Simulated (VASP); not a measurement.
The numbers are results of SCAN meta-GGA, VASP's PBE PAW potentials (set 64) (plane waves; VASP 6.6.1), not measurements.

VASP ran on this input.

**POSCAR**
```
BaSnO3
4.13580
  0.9999999972   0.0000000000   0.0000000000
  0.0000000000   0.9999999972   0.0000000000
  0.0000000000   0.0000000000   0.9999999972
Ba Sn O
1 1 3
direct
  0.0000000000   0.0000000000   0.0000000000
  0.5000000000   0.5000000000   0.5000000000
  0.5000000000   0.0000000000   0.5000000000
  0.0000000000   0.5000000000   0.5000000000
  0.5000000000   0.5000000000   0.0000000000
```

### INCAR
```
! general
SYSTEM =BaSnO3
PREC   =Accurate
ENCUT  =520
LREAL  =.False.
LASPH  =.True.

! electronic loop
EDIFF  =1E-7
NELM   =100
ALGO   =Normal
LMAXMIX=4
LMIXTAU=.True.

! smearing
ISMEAR =0
SIGMA  =0.05

! functional
METAGGA=SCAN

! ions
ISIF   =2

! output
LWAVE  =.False.
LCHARG =.False.
```

File KPOINTS:
```
Automatic mesh
0
Gamma
6 6 6
0 0 0
```

POTCAR, in this order: Ba_sv Sn_d O (PBE.64 set). Program: vasp_std.

Q: What will the output report for the number of irreducible k-points (NKPTS), largest plane-wave count, number of space-group operations, FFT grid (NGX, NGY, NGZ)?

A: 
The number of irreducible k-points (NKPTS) is 20 and the largest plane-wave count is 1935. The number of space-group operations comes out as 48. The FFT grid (NGX, NGY, NGZ) is 32 × 32 × 32.

The compound is BaSnO3 in the cubic perovskite structure. It was relaxed first.
